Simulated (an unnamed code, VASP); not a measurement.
# Cross-check of WSeS between VASP and the unnamed code, part 2 of 2

One calculation is typed for both programs; each brings its own data sets. How far apart do they land? Of the first pair: The cell is taken from a series of runs on this material, whose earlier steps may have relaxed, scaled, displaced or heated it; both programs get it as it stands.

VASP 6.6.1 and the unnamed code.

So far: Starting point; VASP: single point, PBEsol, pair 1; the unnamed code: single point, PBEsol, pair 1; Side by side; Further runs; the unnamed code: relaxation, PBEsol.

## (7) VASP: single point, PBEsol, start cell, pair 2

Level of this step: PBEsol, no spin polarisation; plane waves and PAW (W, S, Se) (VASP).

The same cell, functional and mesh now go to VASP, with its own data sets.

INCAR

```
SYSTEM = WSeS
PREC = Accurate
ENCUT = 520
EDIFF = 1E-06
NELM = 120
ISMEAR = 0
SIGMA = 0.01
LREAL = .FALSE.
ALGO = Normal
GGA = PS
NBANDS = 15
LASPH = .TRUE.
LORBIT = 11
LWAVE = .FALSE.
LCHARG = .FALSE.
ISIF = 2
LDIPOL = .TRUE.
IDIPOL = 3
DIPOL = 0.5 0.5 0.328
LVHAR = .TRUE.
GGA_COMPAT = .FALSE.
EFERMI = MIDGAP
NELMDL = -8
KPAR = 2
```

POSCAR

```
WSeS
1.0
    3.2390661806      0.0000000000      0.0000000000
   -1.6195330903      2.8051135970      0.0000000000
    0.0000000000      0.0000000000     30.4000000000
W S Se
1 1 1
Direct
    0.3333333812      0.6666667625      0.3297455921
    0.6666667145      0.3333334292      0.3801878947
    0.6666667145      0.3333334292      0.2736191118
```

KPOINTS

```
Automatic mesh
0
Gamma
12 12 1
0 0 0
```

Potentials, in the order of the species: W, S and Se (PBE family, release 64).

Started as:

```bash
mpirun -np 2 vasp_std
```

Numbers of over 12 decimals in the logs are rounded to 6 here.

The program printed:

```text
[banner, memory and clock lines left out]
running    2 mpi-ranks, on    1 nodes
[...]
[... a notice as in an earlier step ...]

 LDA part: xc-table for (Slater+PW92), standard interpolation
 POSCAR, INCAR and KPOINTS ok, starting setup
[...]
entering main loop
       N       E                     dE             d eps       ncg     rms          rms(c)
DAV:   1     0.136220532375E+03    0.13622E+03   -0.56452E+03   570   0.844E+02
DAV:   2    -0.742383945490E+01   -0.14364E+03   -0.13328E+03   987   0.156E+02
DAV:   3    -0.251368788231E+02   -0.17713E+02   -0.17590E+02   802   0.698E+01
DAV:   4    -0.255004838807E+02   -0.36361E+00   -0.36154E+00   802   0.125E+01
[...]
DAV:  25    -0.242621535461E+02   -0.28001E-05   -0.54046E-08   565   0.666E-04    0.367E-04
DAV:  26    -0.242621556846E+02   -0.21384E-05   -0.58136E-08   558   0.688E-04    0.217E-04
DAV:  27    -0.242621566521E+02   -0.96756E-06   -0.16818E-08   544   0.519E-04
   1 F= -.24262157E+02 E0= -.24262157E+02  d E =0.000000E+00
```

Hardware: 2 MPI ranks of Intel Xeon Platinum 8259CL at 2.50GHz (Skylake/Cascade Lake), shared host.

From OUTCAR (step 7):

```text
  Total       -1.3256045     -1.3256045     -0.8232314      0.0000000      0.0000000      0.0000000
  in kB       -7.6891916     -7.6891916     -4.7751680      0.0000000      0.0000000      0.0000000
  external PRESSURE =      -6.7178504 kB  Pullay stress =       0.0000000 kB

 POSITION                                       TOTAL-FORCE (eV/Angst)
 -----------------------------------------------------------------------------------
     -0.00000      1.87008     10.02427        -0.000000      0.000000      0.016876
      1.61953      0.93504     11.55771        -0.000000      0.000000     -0.257859
      1.61953      0.93504      8.31802         0.000000     -0.000000      0.240984
 -----------------------------------------------------------------------------------
    total drift:                                0.000000     -0.000243      0.000086

  FREE ENERGIE OF THE ION-ELECTRON SYSTEM (eV)
  ---------------------------------------------------
  free  energy   TOTEN  =       -24.2621566521 eV

  energy  without entropy=      -24.2621566521  energy(sigma->0) =      -24.26215665

[... 3 further parts left out ...]
[key lines of the parts left out:]
E-fermi :  -2.4123
```

The run ends at a pressure of -0.67 GPa, with forces up to 0.26 eV/Å.

## (8) Comparison

What differs besides the data sets and the points named for the pairs above, as far as they apply: fixed occupations in the unnamed code, narrow Gaussian smearing in VASP; the data sets hold 36 valence electrons in the unnamed code (on its PAW soft_1 files) and 18 in VASP. Total energies have different zeros and are not compared.

Forces (eV/Å; atoms numbered as in POSCAR):

| atom | unnamed code x, y, z | VASP x, y, z |
| --- | --- | --- |
| W1 | 0.000, 0.000, 0.005 | 0.000, 0.000, 0.017 |
| S2 | 0.000, 0.000, -0.225 | 0.000, 0.000, -0.258 |
| Se3 | 0.000, 0.000, 0.220 | 0.000, 0.000, 0.241 |

The forces differ by 14 meV/Å r.m.s., which is 11.6 % of the r.m.s. force of 0.118 eV/Å (both taken over all components). Where the cell holds vacuum, a pressure given here is an average over it and none of the material.

## (9) the unnamed code: relaxation, PBEsol

The two programs are compared at the cell with which this relaxation starts, whose forces are those of its first step.

The structure compared here is the start of the unnamed-code relaxation; VASP solves that cell, so the two are compared at the walk's first step.

input.yaml

```yaml
crystal:
  lattice:
    - [3.2711361428, 0.0, 0.0]
    - [-1.6355680714, 2.8328869989, 0.0]
    - [0.0, 0.0, 30.4]
  atoms:
    - { symbol: W, position: [0.3333333333, 0.6666666667, 0.3297421626] }
    - { symbol: S, position: [0.6666666667, 0.3333333333, 0.3797954308] }
    - { symbol: Se, position: [0.6666666667, 0.3333333333, 0.2740150381] }
  periodic: [true, true, false]
kpoints:
  mp_grid: { grid: [12, 12, 1] }
hamiltonian:
  xc: pbesol
  pseudopotentials: { kind: paw, paw: { folder: soft_1 }, xc_functional: pbe }
scf:
  occupations: { method: fixed }
output:
  forces: true
  stress: true
  eigenvalues: true
relax:
  adjacent_minimum: "off"
  f_tol: 0.001
  max_steps: 60
```

Started as:

```bash
dft run input.yaml --threads 4 --pin off --max-ram 16384MiB --backend cpu --events-out ev --progress --plain --runs-dir out
```

The program printed:

```text
[...]
Crystal: 3 atoms, lattice volume = 281.709 Å³
Basis set: ecut = 420 eV, 5609 PW (Γ), exchange–correlation on 48×48×432 points (8 copies of the dense FFT grid, shifted against one another)
Bands: 22, of which v1, the nominal top of the filled ones, is band 18 counted from 1 (17 counted from 0)
Symmetry: 6 space group operations
[...]
--- Relaxed structure (5 steps of the walk, 4 accepted, 0 SCFs on fresh bases) ---
  F+E_penalty+E_count = -16568.85110298 eV   max|allowed force component| = 1.932e-5 eV/Å
  cell:  # Å, volume = 281.7095 Å³
    - [3.271136, 0.0, 0.0]
    - [-1.635568, 2.832887, 0.0]
    - [0.0, 0.0, 30.4]
  atoms:
    - { symbol: W, position: [0.333333, 0.666667, 0.329739] }
    - { symbol: S, position: [0.666667, 0.333333, 0.379414] }
    - { symbol: Se, position: [0.666667, 0.333333, 0.274399] }
[key lines of the parts left out:]
SCF converged after 4 iterations
Free energy (F): -16568.851103 eV
Fermi energy:    -5.441736 eV
P = ½ c Tr σ = -3.1083 N/m
```

The job ended after 19 s (4 threads of Arm Neoverse V1, shared host; peak memory 0.61 GiB).

## (10) VASP: single point, PBEsol, start cell, pair 3

The same cell, functional and mesh now go to VASP, with its own data sets.

INCAR is that of step 7.

POSCAR

```
WSeS
1.0
    3.2711361428      0.0000000000      0.0000000000
   -1.6355680714      2.8328869989      0.0000000000
    0.0000000000      0.0000000000     30.4000000000
W S Se
1 1 1
Direct
    0.3333332746      0.6666665493      0.3297421711
    0.6666666079      0.3333332160      0.3797954276
    0.6666666079      0.3333332160      0.2740150329
```

KPOINTS is that of step 7.

Started as:

```bash
mpirun -np 2 vasp_std
```

The program printed:

```text
[... set-up lines as in an earlier step ...]
 entering main loop
       N       E                     dE             d eps       ncg     rms          rms(c)
DAV:   1     0.136196690509E+03    0.13620E+03   -0.56470E+03   570   0.847E+02
DAV:   2    -0.715396342430E+01   -0.14335E+03   -0.13230E+03  1011   0.153E+02
DAV:   3    -0.251256929539E+02   -0.17972E+02   -0.17840E+02   787   0.706E+01
DAV:   4    -0.255025383505E+02   -0.37685E+00   -0.37445E+00   768   0.128E+01
[...]
DAV:  25    -0.242336581613E+02   -0.38554E-05   -0.12328E-07   551   0.104E-03    0.314E-04
DAV:  26    -0.242336591897E+02   -0.10284E-05   -0.20315E-08   579   0.545E-04    0.259E-04
DAV:  27    -0.242336595979E+02   -0.40818E-06   -0.52307E-09   600   0.253E-04
   1 F= -.24233660E+02 E0= -.24233660E+02  d E =0.000000E+00
```

Parts of OUTCAR (step 10):

```text
  Total       -2.1987563     -2.1987563     -0.8044155      0.0000000      0.0000000      0.0000000
  in kB      -12.5050730    -12.5050730     -4.5749839      0.0000000      0.0000000      0.0000000
  external PRESSURE =      -9.8617100 kB  Pullay stress =       0.0000000 kB

 POSITION                                       TOTAL-FORCE (eV/Angst)
 -----------------------------------------------------------------------------------
     -0.00000      1.88859     10.02416        -0.000000      0.000000      0.014742
      1.63557      0.94430     11.54578         0.000000     -0.000000     -0.252400
      1.63557      0.94430      8.33006        -0.000000      0.000000      0.237657
 -----------------------------------------------------------------------------------
    total drift:                                0.000000      0.000301      0.000182

  FREE ENERGIE OF THE ION-ELECTRON SYSTEM (eV)
  ---------------------------------------------------
  free  energy   TOTEN  =       -24.2336595979 eV

  energy  without entropy=      -24.2336595979  energy(sigma->0) =      -24.23365960

[... 1 part as in an earlier step ...]

[... 2 further parts left out ...]
[key lines of the parts left out:]
E-fermi :  -2.5346
```

The run ends at a pressure of -0.99 GPa, with forces up to 0.25 eV/Å.

## (11) Side by side

What differs besides the data sets and the points named for the pairs above, as far as they apply: the data sets hold 36 valence electrons in the unnamed code (on its PAW soft_1 files) and 18 in VASP. Total energies have different zeros and are not compared.

Forces (eV/Å; atoms numbered as in POSCAR):

| atom | unnamed code x, y, z | VASP x, y, z |
| --- | --- | --- |
| W1 | 0.000, 0.000, 0.004 | 0.000, 0.000, 0.015 |
| S2 | 0.000, 0.000, -0.216 | 0.000, 0.000, -0.252 |
| Se3 | 0.000, 0.000, 0.213 | 0.000, 0.000, 0.238 |

The forces differ by 15 meV/Å r.m.s., which is 13.1 % of the r.m.s. force of 0.116 eV/Å (both taken over all components). Where the cell holds vacuum, a pressure given here is an average over it and none of the material.

## (12) Summary of results

- r.m.s. force difference (single point, PBEsol, pair 1): 3.5 % of the r.m.s. force
- r.m.s. force difference (single point, PBEsol, start cell, pair 2): 14 meV/Å
- r.m.s. force difference (single point, PBEsol, start cell, pair 3): 15 meV/Å

In words: The r.m.s. force difference is 15 meV/Å (single point, PBEsol, start cell, pair 3), beyond the 12 meV/Å picked in this series as the mark of a large difference. The data sets hold unlike numbers of valence electrons (36 in the unnamed code and 18 in VASP), so part of the differences may come from the potentials. Single point, PBEsol, pair 1, VASP with the data sets W, S and Se_sv_GW and a cutoff of 620 eV: r.m.s. force difference goes from 23 to 35 meV/Å. What causes the difference of the single point, PBEsol, start cell, pair 2 pair stays open here. What causes the difference of the single point, PBEsol, start cell, pair 3 pair stays open here. 12 further pairs of this series are not shown here. Such differences can come from data sets, numerical settings and the points named under the comparisons, not from the functional's error against experiment.

[Lines on the potential files, build, host, timing and source positions are cut from VASP's logs without a mark.]

[Logs are printed without paths, hosts, clocks, repeated set-up lines and the standing remarks that a program may print on its own settings, such as how far it seeks lower states.]

[Hosts, paths, dates, database ids (printed as entryN), source tags and the programs' standing remarks are cut or masked in the printed files.]

[VASP runs that did not converge can be left out without a line of their own.]
